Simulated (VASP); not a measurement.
Input:

```xyz
2
Lattice="0.0000 2.0020 2.0020 2.0020 0.0000 2.0020 2.0020 2.0020 0.0000" Properties=species:S:1:pos:R:3 pbc="T T T"
Li     0.0000     0.0000     0.0000
F      2.0020     2.0020     2.0020
```

The numbers are results of PBEsol GGA, VASP's PBE PAW potentials (set 64) (plane waves; VASP), not measurements. Settings: 600 eV cut-off, 14×14×14 Γ-centred mesh, Gaussian smearing of 0.050 eV, potentials Li_sv F.

Stress in GPa, positive for a compressed cell; the cube axes lie along x, y and z, and the ions stay on their sites.

```csv
strain,σxx,σyy,σzz
none,-0.34,-0.34,-0.34
"εxx = +0.5 %, εyy = +0.5 %",-1.19,-1.19,-0.78
"εxx = -0.5 %, εyy = -0.5 %",0.60,0.60,0.14
"εxx = +1.0 %, εyy = +1.0 %",-1.99,-1.99,-1.22
"εxx = -1.0 %, εyy = -1.0 %",1.58,1.58,0.61
"εxx = +1.5 %, εyy = +1.5 %",-2.74,-2.74,-1.64
"εxx = -1.5 %, εyy = -1.5 %",2.62,2.62,1.08
"εxx = +2.0 %, εyy = +2.0 %",-3.43,-3.43,-2.05
"εxx = -2.0 %, εyy = -2.0 %",3.73,3.73,1.57
```

Fit C11 and C12 to these rows, and predict the stress for εxx = +3.0 %, εyy = +3.0 %.

Least squares on Δσ_i = −C11 ε_i − C12 (ε_j + ε_k) over all components shown gives C11 = 133 GPa and C12 = 45 GPa, and so σxx, σyy, σzz = -5.70, -5.70, -3.06 GPa. The run gave -4.69, -4.69, -2.86 GPa; the difference holds the non-linear terms and numerical noise.

Left out are shears, moved atoms, failed runs and, from the fit, strains over 2.5 %.

The compound is LiF in the rock salt structure.
